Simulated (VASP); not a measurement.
A cell of TiB₂ (AlB2 type) near equilibrium:

```xyz
3
Lattice="1.5155 -2.6249 0.0000 1.5155 2.6249 0.0000 0.0000 0.0000 3.2282" Properties=species:S:1:pos:R:3 pbc="T T T"
Ti     0.0000     0.0000     0.0000
B      1.5155     0.8750     1.6141
B      1.5155    -0.8750     1.6141
```

Calculation: PBE GGA, VASP's PBE PAW potentials (set 64) (plane waves; VASP 6.6.1).

```json
[
 {"run": "as it is", "ΔE (meV/atom)": "0.0", "σxx": "0.22", "σyy": "0.22", "σzz": "-0.11", "largest shear component, with its sign (GPa)": "0.00", "largest force (eV/Å)": "0.000"},
 {"run": "after one change", "ΔE (meV/atom)": "24.6", "σxx": "-2.44", "σyy": "-22.63", "σzz": "-3.58", "largest shear component, with its sign (GPa)": "0.00", "largest force (eV/Å)": "0.032"}
]
```
Stress is in GPa, positive when the cell is compressed.

**Question.** Which change was made?
(A) uniaxial strain of +4.0 % along y
(B) atom 3 (B) moved by -0.050 Å along x
(C) isotropic strain of +4.0 %
(D) isotropic strain of -3.0 %

**Answer.** A, uniaxial strain of +4.0 % along y

The compound is TiB2 in the AlB2 type structure.
